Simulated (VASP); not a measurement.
# Si13P2Pt3Au2 in VASP: notebook

Runs on Si13P2Pt3Au2. Level: PBE. Tasks: single point.

Everything below comes from runs of VASP 6.6.1. Logs are shortened: lines on timing, memory, paths and dates and some standing lists are left out, and cuts for length are marked.

**1. The cell of the first run**

The cell holds a disordered packing, 20 atoms: a = 6.480 Å, b = 6.786 Å, c = 7.158 Å, α = 87.59°, β = 90.56°, γ = 90.05°.

**2. Single point, PBE**

File INCAR:

```
SYSTEM = Si13P2Pt3Au2
PREC     = Accurate       ! precision mode
ENCUT    = 520            ! plane-wave cutoff, eV
EDIFF    = 1E-6           ! SCF threshold, eV
ISMEAR   = -1             ! smearing method
SIGMA    = 0.2025         ! smearing width, eV
LREAL    = Auto         
LASPH    = .True.         ! aspherical terms in the spheres
NELM     = 100            ! most SCF steps
ALGO     = Normal         ! electronic algorithm
ISIF     = 2              ! what is computed and relaxed
LWAVE    = .False.        ! write WAVECAR
LCHARG   = .False.        ! write CHGCAR
GGA      = PE             ! functional
ISYM     = 0            
NBANDS   = 73             ! bands
```

File KPOINTS:

```
Automatic mesh
0
Gamma
  1 1 1
  0.25 0.25 0.25
```

File POSCAR:

```
Si13P2Pt3Au2
1.0
    6.4794480000     -0.0023350000     -0.0331270000
   -0.0023350000      6.7843160000      0.1466780000
   -0.0331270000      0.1466780000      7.1568870000
Si Pt P Au
13 3 2 2
Direct
    0.4061630907      0.4105014299      0.8190933343
    0.0815155038      0.4703092968      0.0367161501
    0.7145149295     -0.1131007169      0.2475449344
    0.7685814364      0.1691998085      0.4804651670
    0.8742815973      0.4216123268      0.7475980931
    0.1673542913      0.1234971432      0.1939222502
    0.1768538741      0.7537121719      0.6942241291
    0.4766154785      0.9590534550      0.4817163941
    0.5396361408      0.2894707915      0.1899175619
    0.6044441741      0.5843202982      0.4692307549
    1.1066655651      0.1821048937      0.7085992455
    0.5445375174      0.6227048350      0.0997226580
    0.7334681322      1.1425974138      0.8651449569
    0.3693825178      0.3119052316      0.4819185910
    0.3591442714      0.0314631449      0.8707146586
    0.9251669836      0.8088841651      0.9829932337
    0.6787493786      0.8398815521      0.7298028856
   -0.0388738411      0.8915530400      0.4828445677
    0.2720960038      0.7596084837      0.2900118265
    1.0024102237      0.4452083590      0.3562458890
```

Potentials or basis: VASP PAW PBE potentials, release 64 (Si, Pt, P, Au).

Command:

```bash
> cat potpaw_PBE.64/Si/POTCAR potpaw_PBE.64/Pt/POTCAR potpaw_PBE.64/P/POTCAR potpaw_PBE.64/Au/POTCAR > POTCAR
> mpirun -np 1 vasp_std > vasp.out
```

OUTCAR:

```text
SYSTEM = Si13P2Pt3Au2
   PREC = Accurate
   ENCUT = 520
   EDIFF = 1E-6
   ISMEAR = -1
   LREAL = Auto
   LASPH = .True.
   NELM = 100
   ISIF = 2
   GGA = PE
   ISYM = 0

 ion  position               nearest neighbor table
   1  0.406  0.411  0.819-  14 2.54  15 2.60  11 2.62  12 2.67   2 2.67  13 2.80   7 2.87   9 2.87
                            10 3.02   5 3.08
   2  0.082  0.470  0.037-  20 2.35   5 2.49  16 2.52   6 2.62   1 2.67  19 2.99   7 3.12  11 3.12

   3  0.715  0.887  0.248-  18 2.31   8 2.36  12 2.38  16 2.42   4 2.61  10 2.64   9 2.97  19 3.01

   4  0.769  0.169  0.480-  18 2.26   8 2.37  20 2.54   3 2.61   9 2.64   5 2.70  11 2.72  14 2.76
                            13 2.76  17 2.86  10 3.01
   5  0.874  0.422  0.748-  13 2.24  11 2.24   2 2.49   4 2.70  10 2.83  20 2.93   7 3.00   1 3.08
                            16 3.20
   6  0.167  0.123  0.194-   2 2.62  19 2.62   9 2.66  15 2.73  20 2.74  14 2.79  18 2.88   8 3.04
                            16 3.09
   7  0.177  0.754  0.694-  18 2.23  15 2.59  16 2.68   8 2.81   1 2.87  11 2.95  19 2.96   5 3.00
                             2 3.12
   8  0.477  0.959  0.482-  17 2.31   3 2.36  19 2.36   4 2.37  14 2.49  10 2.68   7 2.81  15 2.96
                             9 3.03   6 3.04
   9  0.540  0.289  0.190-  12 2.33  14 2.38   4 2.64   6 2.66  13 2.87   1 2.87  10 2.91   3 2.97
                             8 3.03  15 3.15
  10  0.604  0.584  0.469-  14 2.39  17 2.64   3 2.64  12 2.67   8 2.68  19 2.74   5 2.83  20 2.88
                             9 2.91   4 3.01   1 3.02
  11  0.107  0.182  0.709-  15 2.22   5 2.24  14 2.50   1 2.62  13 2.68   4 2.72  18 2.76   7 2.95
                            20 3.10   2 3.12
  12  0.545  0.623  0.100-   9 2.33   3 2.38  19 2.45   1 2.67  10 2.67  16 2.89
  13  0.733  0.143  0.865-   5 2.24  17 2.33  15 2.54  11 2.68  16 2.68   4 2.76   1 2.80   9 2.87

  14  0.369  0.312  0.482-   9 2.38  10 2.39   8 2.49  11 2.50   1 2.54  20 2.68   4 2.76   6 2.79
                            15 3.31  19 3.34
  15  0.359  0.031  0.871-  11 2.22  13 2.54   7 2.59   1 2.60  17 2.67   6 2.73   8 2.96   9 3.15
                            16 3.28  14 3.31  19 3.51
  16  0.925  0.809  0.983-  17 2.41   3 2.42   2 2.52   7 2.68  13 2.68  12 2.89   6 3.09  19 3.14
                             5 3.20  15 3.28
  17  0.679  0.840  0.730-   8 2.31  13 2.33  16 2.41  18 2.57  10 2.64  15 2.67   4 2.86
  18  0.961  0.892  0.483-   7 2.23   4 2.26   3 2.31  17 2.57  19 2.63  11 2.76   6 2.88  20 3.21

  19  0.272  0.760  0.290-   8 2.36  12 2.45   6 2.62  18 2.63  10 2.74  20 2.78   7 2.96   2 2.99
                             3 3.01  16 3.14  14 3.34  15 3.51
  20  0.002  0.445  0.356-   2 2.35   4 2.54  14 2.68   6 2.74  19 2.78  10 2.88   5 2.93  11 3.10
                            18 3.21

IMPORTANT INFORMATION: All symmetrisations will be switched off!
NOSYMM: (Re-)initialisation of all symmetry stuff for point group C_1.

----------------------------------------------------------------------------------------

[... 120 lines left out ...]
   EFERMI_NEDOS =   21; number of points for ismear=-14 and -15
   IALGO  =     38    algorithm
   IMIX   =      4    mixing-type and parameters
     AMIX     =   0.40;   BMIX     =  1.00
     AMIX_MAG =   1.60;   BMIX_MAG =  1.00
  volume/ion in A,a.u.               =      15.72       106.10
  Fermi-wavevector in a.u.,A,eV,Ry     =   1.167315  2.205905 18.539620  1.362624
  Thomas-Fermi vector in A             =   2.303816
   LORBIT       =      0    0 simple, 1 ext, 2 COOP (PROOUT), +10 PAW based schemes
   GGA     = PE    functional components
   LHFCALC =     F    Hartree Fock is set to
   AEXX    =    0.0000 exact exchange contribution
   IVDW    =     0    specifies the selected vdW correction
   LEPSILON=     F    determine dielectric tensor
   LRPA    =     F    only Hartree local field effects (RPA)
 non-spin polarized calculation
  energy-cutoff  :      520.00
  volume of cell :      314.46
 maximum number of plane-waves:      8462
 NGX is ok and might be reduce to    48
   NGX = 25   NGY = 25   NGZ = 27

 number of electron     114.0000000 magnetization

 Free energy of the ion-electron system (eV)
  ---------------------------------------------------
  ext. energy  EPLUGINS =         0.00000000
  ---------------------------------------------------
  free energy    TOTEN  =      -100.73241522 eV

  energy without entropy =      -99.61355277  energy(sigma->0) =     -100.17298400

 E-fermi :   9.4475     XC(G=0): -11.3428

 val. band max:        9.3852105104   @ k =   0.2500   0.2500   0.2500
 cond. band min:       9.5653799647   @ k =   0.2500   0.2500   0.2500
 fundamental gap:      0.1801694543
 Fermi energy:         9.4475051875

 k-point     1 :       0.2500    0.2500    0.2500
  band No.  band energies     occupation
      1      -4.9504      2.00000
      2      -2.8420      2.00000
      3      -2.7371      2.00000
      4      -2.0431      2.00000
      5      -1.4180      2.00000
      6      -0.3006      2.00000
[... 61 lines left out ...]
     68      12.1005      0.00000
     69      12.2026      0.00000
 [bands above 69 left out]

------------------------ aborting loop because EDIFF is reached ----------------------------------------

  FORCE on cell =-STRESS in cart. coord.  units (eV):
  Direction    XX          YY          ZZ          XY          YZ          ZX
  --------------------------------------------------------------------------------------
  -------------------------------------------------------------------------------------
  Total       26.1344493     14.4207983      8.6729686     -0.6609343      3.6227688      8.9128476
  in kB      133.1553068     73.4741263     44.1888705     -3.3674675     18.4580468     45.4110569
  external PRESSURE =      83.6061012 kB  Pullay stress =       0.0000000 kB

 VOLUME and BASIS-vectors are now :
 -----------------------------------------------------------------------------
  energy-cutoff  :      520.00
  volume of cell :      314.46
      direct lattice vectors                 reciprocal lattice vectors
     6.479448000 -0.002335000 -0.033127000     0.154337797  0.000037691  0.000713609
    -0.002335000  6.784316000  0.146678000     0.000037691  0.147464145 -0.003022054
    -0.033127000  0.146678000  7.156887000     0.000713609 -0.003022054  0.139790793

 POSITION                                       TOTAL-FORCE (eV/Angst)
 -----------------------------------------------------------------------------------
      2.60362      2.90417      5.90892        -0.664589      0.765639      0.280084
      0.52586      3.19592      0.32906         0.487327      0.641569     -1.672342
      4.61939      6.05165      1.87807         0.601436     -0.439660     -0.770306
      4.96367      1.21658      3.43799        -0.125636      2.135587      0.326472
      5.63911      2.96797      5.38335        -0.195166      1.460204     -0.561168
      1.07765      0.86590      1.40045         0.789726      0.153049     -0.725813
[... 12 lines left out ...]
      1.75165      5.19533      2.17799        -1.762530     -0.173286     -0.956609
      0.00278      3.07268      2.61483        -1.376615      0.073287      0.734215
 -----------------------------------------------------------------------------------
    total drift:                               -0.002663     -0.001170     -0.003669

  FREE ENERGIE OF THE ION-ELECTRON SYSTEM (eV)
  ---------------------------------------------------
  free  energy   TOTEN  =      -100.7324152234 eV

  energy  without entropy=      -99.6135527744  energy(sigma->0) =     -100.17298400
```

Wall time 34 s (1 thread of Intel Xeon 6975P-C (Granite Rapids), shared host); peak memory 0.33 GiB.

What came out:

```
Free energy   : -100.7324 eV
Pressure      : 8.4 GPa
Largest force : 2.164 eV/Å
```

Forces in eV/Å, atoms in the order of the input:
```
Si  -0.665  0.766  0.280
Si   0.487  0.642 -1.672
Si   0.601 -0.440 -0.770
Si  -0.126  2.136  0.326
Si  -0.195  1.460 -0.561
Si   0.790  0.153 -0.726
Si   0.667 -0.086  1.445
Si  -1.593  0.446  0.701
Si   0.973 -0.903 -0.640
Si   1.024 -0.180 -0.188
Si   0.104 -0.114 -0.989
Si   0.366 -0.009 -1.143
Si  -0.659 -0.977  1.588
Pt  -0.257 -1.010  0.376
Pt   0.536 -0.950  1.572
Pt   0.143 -0.146  0.102
P    0.366 -0.379  0.020
P    0.574 -0.308  0.502
Au  -1.763 -0.173 -0.957
Au  -1.377  0.073  0.734
```

Caveat: the k points lie up to 0.97 Å⁻¹ apart; the atoms stand as in a frame of molecular dynamics; spin-orbit coupling is left out, which moves the levels of the heavy elements.

**3. Single point, PBE**

File INCAR:

```
SYSTEM = Si13P2Pt3Au2
PREC = Accurate
ENCUT = 520
EDIFF = 1E-7
ISMEAR = -1
SIGMA = 0.2025
LREAL = Auto
LASPH = .True.
NELM = 60
ALGO = Normal
ISIF = 2
LWAVE = .False.
LCHARG = .False.
GGA = PE
ISYM = 0
NBANDS = 73
```

KPOINTS is that of step 2.

File POSCAR:

```
Si13P2Pt3Au2
1.0
    6.4794480000     -0.0023350000     -0.0331270000
   -0.0023350000      6.7843160000      0.1466780000
   -0.0331270000      0.1466780000      7.1568870000
Si Pt P Au
13 3 2 2
Direct
    0.4350466314      0.4758968962      0.8515653782
    0.1017615647      0.5034011389      0.0397960989
    0.6186821475     -0.1363714455      0.2247481027
    0.8913019262      0.0597824237      0.3992782606
    0.8956958179      0.4991382218      0.6987348157
    0.0542763959      0.1695278090      0.1036386370
    0.2079838441      0.7704819659      0.7992099256
    0.3939498396      0.9408501081      0.5081841259
    0.5422303371      0.2173187720      0.2023676749
    0.6957219855      0.3699342844      0.4637193463
    1.0522796917      0.1804890300      0.7169409129
    0.6392022175      0.5674056131      0.1039525888
    0.7624884250      1.2988631244      0.9066699403
    0.3626354150      0.2841292897      0.4763145635
    0.3575022527      0.0358362501      0.9825694590
    0.8952852011      0.8008788646      1.0161455396
    0.6064209439      0.9697318517      0.7976770596
   -0.1200696584      0.8332421494      0.6821104148
    0.2361433190      0.7723833323      0.2696845818
    1.0530827393      0.4483867353      0.3525180714
```

Potentials or basis: VASP PAW PBE potentials, release 64 (Si, Pt, P, Au).

Command:

```bash
> cat potpaw_PBE.64/Si/POTCAR potpaw_PBE.64/Pt/POTCAR potpaw_PBE.64/P/POTCAR potpaw_PBE.64/Au/POTCAR > POTCAR
> mpirun -np 1 vasp_std > vasp.out
```

Wall time 32 s (1 thread of Intel Xeon 6975P-C (Granite Rapids), shared host); peak memory 0.33 GiB.

It converged, with:

```
Free energy   : -99.3316 eV
Pressure      : 15.8 GPa
Largest force : 3.143 eV/Å
```

Forces in eV/Å, atoms in the order of the input:
```
Si  -2.033 -0.364 -0.495
Si   1.053  0.402 -2.285
Si  -0.378  0.430  1.432
Si  -0.002  0.088 -0.352
Si   1.628  1.416 -1.823
Si  -1.141 -0.998 -0.290
Si   1.002 -0.136 -0.733
Si   0.397 -0.325  1.687
Si   0.069  1.188 -0.404
Si   0.692  0.230 -0.025
Si   1.593 -0.278 -0.467
Si  -0.617 -1.369  0.998
Si  -0.693 -2.647  1.093
Pt   0.251 -1.152  2.097
Pt  -2.474  0.530  1.448
Pt   0.558  0.619  0.230
P    1.629  0.487 -2.323
P    0.949  0.479 -0.893
Au   0.252  0.683 -0.271
Au  -2.734  0.717  1.375
```

Stress tensor (GPa, compression positive):
```
18.57 -0.11 -0.80
-0.11 15.90  3.11
-0.80  3.11 13.04
```

Levels at points of the mesh, in eV from the Fermi level:
```
           k point  band 53  band 54  band 55  band 56  band 57  band 58  band 59  band 60  band 61  band 62
(0.25, 0.25, 0.25)    -1.32    -1.05    -0.76    -0.33    -0.07     0.10     0.32     0.66     0.78     1.12
```

Caveat: the k points lie up to 0.97 Å⁻¹ apart; the atoms stand as in a frame of molecular dynamics; spin-orbit coupling is left out, which moves the levels of the heavy elements.

**4. Single point, PBE**

File INCAR:

```
SYSTEM = Si13P2Pt3Au2
PREC = Accurate ; ENCUT = 520
EDIFF = 1E-6 ; ISMEAR = -1
SIGMA = 0.2025 ; LREAL = Auto
LASPH = .TRUE. ; NELM = 80
ALGO = Normal ; ISIF = 2
LWAVE = .FALSE. ; LCHARG = .TRUE.
GGA = PE ; LELF = .TRUE.
LVHAR = .TRUE. ; ISYM = 0
NBANDS = 73
```

KPOINTS is that of step 3.

File POSCAR:

```
Si13P2Pt3Au2
1.0
    6.4794480000     -0.0023350000     -0.0331270000
   -0.0023350000      6.7843160000      0.1466780000
   -0.0331270000      0.1466780000      7.1568870000
Si Pt P Au
13 3 2 2
Direct
    0.2837225533      0.4200041993      0.8558221614
   -0.0170434716      0.4777862134      0.0976871194
    0.6076306232     -0.0882336542      0.2719549597
    0.9078876047      0.0147490737      0.4390402179
    0.9487986526      0.4306248039      0.7530420234
   -0.0590428133      0.1169653174      0.1269069709
    0.1612103558      0.7365840620      0.8967969927
    0.3343821401      0.8654999818      0.5773763468
    0.4935113940      0.2653767684      0.2780136976
    0.7031556861      0.2519893767      0.5728351084
    1.0217911827      0.0887171434      0.8213143540
    0.5513395125      0.5565212675      0.1219012956
    0.6313455336      1.3184897401      0.9228388188
    0.3570351192      0.2354092633      0.5714616065
    0.3359994467      0.0651611918      1.0336822337
    0.8554944729      0.8089855914      1.0694288700
    0.5993763317      0.9976659159      0.7694999095
   -0.1870990084      0.7465668776      0.5968687272
    0.2511222519      0.7338642272      0.2991215580
    0.9851023473      0.4520064404      0.4091526225
```

Command:

```bash
> cat potpaw_PBE.64/Si/POTCAR potpaw_PBE.64/Pt/POTCAR potpaw_PBE.64/P/POTCAR potpaw_PBE.64/Au/POTCAR > POTCAR
> mpirun -np 1 vasp_std > vasp.out
```

Wall time 36 s (1 thread of Intel Xeon 6975P-C (Granite Rapids), shared host); peak memory 0.33 GiB.

It converged, with:

* Free energy: -99.8733 eV
* Pressure: 13.9 GPa
* Largest force: 3.720 eV/Å

Forces on the atoms (eV/Å):
```
Si   0.248 -0.533  0.856
Si   0.042 -0.529 -1.876
Si  -2.026 -0.477  0.295
Si   1.642  0.330  1.184
Si  -0.923  0.651 -0.352
Si   1.333  2.395  0.651
Si   1.060  1.462 -1.535
Si  -0.054  0.630  1.948
Si  -0.379 -0.651 -0.627
Si   1.265  0.658  0.169
Si   0.899 -0.713 -1.488
Si   0.261  2.165  0.405
Si   0.947 -0.685 -0.398
Pt  -2.814  0.532  0.439
Pt  -0.058  0.451  0.151
Pt  -1.249 -3.124 -1.587
P   -0.503 -1.333  0.561
P   -0.777 -1.291  0.330
Au   0.549  0.003 -1.151
Au   0.536  0.057  2.024
```

Stress tensor (GPa, compression positive):
```
11.66  1.03  1.10
 1.03 14.35  4.83
 1.10  4.83 15.58
```

Levels at points of the mesh, in eV from the Fermi level:
| k point | band 53 | band 54 | band 55 | band 56 | band 57 | band 58 | band 59 | band 60 | band 61 | band 62 |
| --- | --- | --- | --- | --- | --- | --- | --- | --- | --- | --- |
| (0.25, 0.25, 0.25) | -1.11 | -0.91 | -0.60 | -0.46 | -0.18 | 0.16 | 0.44 | 0.66 | 1.31 | 1.40 |

Caveat: the k points lie up to 0.97 Å⁻¹ apart; the atoms stand as in a frame of molecular dynamics; spin-orbit coupling is left out, which moves the levels of the heavy elements.

**5. Overview**

```tsv
cell	pressure (GPa)	largest force (eV/Å)
as given, atomic positions A	8.4	2.16
as given, atomic positions B	15.8	3.14
as given, atomic positions C	13.9	3.72
```

Alike in all rows: task single point; level PBE; potentials or basis VASP PAW PBE potentials, release 64 (Si, Pt, P, Au); no spin polarisation; k mesh 1 × 1 × 1, shifted; cutoff (eV) 520; smearing fermi-dirac 0.2025 eV.

Caveats: all runs use coarse meshes; the atoms stand as in a frame of molecular dynamics; spin-orbit coupling is left out, which moves the levels of the heavy elements.

Total energies depend on the potentials used, so only differences within one code and one set of settings carry meaning.
